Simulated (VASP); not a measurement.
Output of a VASP run:

### OSZICAR
```
       N       E                     dE             d eps       ncg     rms          rms(c)
DAV:   1     0.649680815672E+02    0.64968E+02   -0.67601E+03   480   0.993E+02
DAV:   2    -0.718255396873E+01   -0.72151E+02   -0.67714E+02   632   0.198E+02
DAV:   3    -0.103528433707E+02   -0.31703E+01   -0.31573E+01   644   0.410E+01
DAV:   4    -0.104614867214E+02   -0.10864E+00   -0.10859E+00   760   0.693E+00
DAV:   5    -0.104621980810E+02   -0.71136E-03   -0.71113E-03   640   0.630E-01    0.153E+01
DAV:   6    -0.100526680679E+02    0.40953E+00   -0.94933E-01   560   0.508E+00    0.105E+01
DAV:   7    -0.100575010871E+02   -0.48330E-02   -0.33839E-01   716   0.356E+00    0.378E+00
DAV:   8    -0.100596887214E+02   -0.21876E-02   -0.48171E-02   572   0.135E+00    0.657E-01
DAV:   9    -0.100595310743E+02    0.15765E-03   -0.23133E-03   612   0.336E-01    0.211E-01
DAV:  10    -0.100601378051E+02   -0.60673E-03   -0.62936E-04   580   0.178E-01    0.384E-02
DAV:  11    -0.100601822022E+02   -0.44397E-04   -0.74772E-05   584   0.617E-02    0.193E-02
DAV:  12    -0.100601897417E+02   -0.75395E-05   -0.12667E-05   588   0.282E-02    0.203E-02
DAV:  13    -0.100601899070E+02   -0.16528E-06   -0.51763E-07   444   0.501E-03
   1 F= -.10060190E+02 E0= -.10060190E+02  d E =-.100602E+02
```

### OUTCAR
```
------------------------ aborting loop because EDIFF is reached ----------------------------------------
  FORCE on cell =-STRESS in cart. coord.  units (eV):
  Direction    XX          YY          ZZ          XY          YZ          ZX
  --------------------------------------------------------------------------------------
  Total        0.0006189      0.0006189      0.0006189      0.0000000     -0.0000000      0.0000000
  in kB        0.0178010      0.0178010      0.0178010      0.0000000     -0.0000000      0.0000000
  external PRESSURE =       0.0178010 kB  Pullay stress =       0.0000000 kB
  volume of cell :       55.70
      direct lattice vectors                 reciprocal lattice vectors
     0.000000000  3.031170077  3.031170077    -0.164952803  0.164952803  0.164952803
     3.031170077  0.000000000  3.031170077     0.164952803 -0.164952803  0.164952803
     3.031170077  3.031170077  0.000000000     0.164952803  0.164952803 -0.164952803
 POSITION                                       TOTAL-FORCE (eV/Angst)
 -----------------------------------------------------------------------------------
      0.00000      0.00000      0.00000        -0.000000      0.000000      0.000000
      3.03117      3.03117      3.03117         0.000000      0.000000     -0.000000
 -----------------------------------------------------------------------------------
    total drift:                                0.000000      0.000000      0.000000
  FREE ENERGIE OF THE ION-ELECTRON SYSTEM (eV)
  ---------------------------------------------------
  free  energy   TOTEN  =       -10.0601899070 eV

  energy  without entropy=      -10.0601899070  energy(sigma->0) =      -10.06018991

 reached required accuracy - stopping structural energy minimisation
```
(Selected blocks of OUTCAR.)

### POSCAR
```
SrS
1
    0.0000000000     3.0311700771     3.0311700771
    3.0311700771     0.0000000000     3.0311700771
    3.0311700771     3.0311700771     0.0000000000
Sr S
1 1
Direct
  0.0000000000   0.0000000000   0.0000000000
  0.5000000000   0.5000000000   0.5000000000
```

Q: Reconstruct the remaining input files.

A: This is not unique; one that fits is the input of the run itself, PBE GGA, plane waves, VASP's PBE PAW potentials (set 64).

### KPOINTS
```
Automatic mesh
0
Gamma
7 7 7
0 0 0
```

### INCAR
```
SYSTEM = SrS
PREC = Accurate
ENCUT = 400
EDIFF = 1E-6
NELM = 100
ALGO = Normal
LREAL = .FALSE.
LASPH = .TRUE.
ISMEAR = 0
SIGMA = 0.05
GGA = PE
LMAXMIX = 4
LWAVE = .FALSE.
LCHARG = .FALSE.
IBRION = 2
ISIF = 3
NSW = 60
EDIFFG = -0.01
```

POTCAR, in this order: Sr_sv S (PBE.64 set). Program: vasp_std.

The compound is SrS in the rock salt structure. It was relaxed first. The start is the result of an earlier pass.
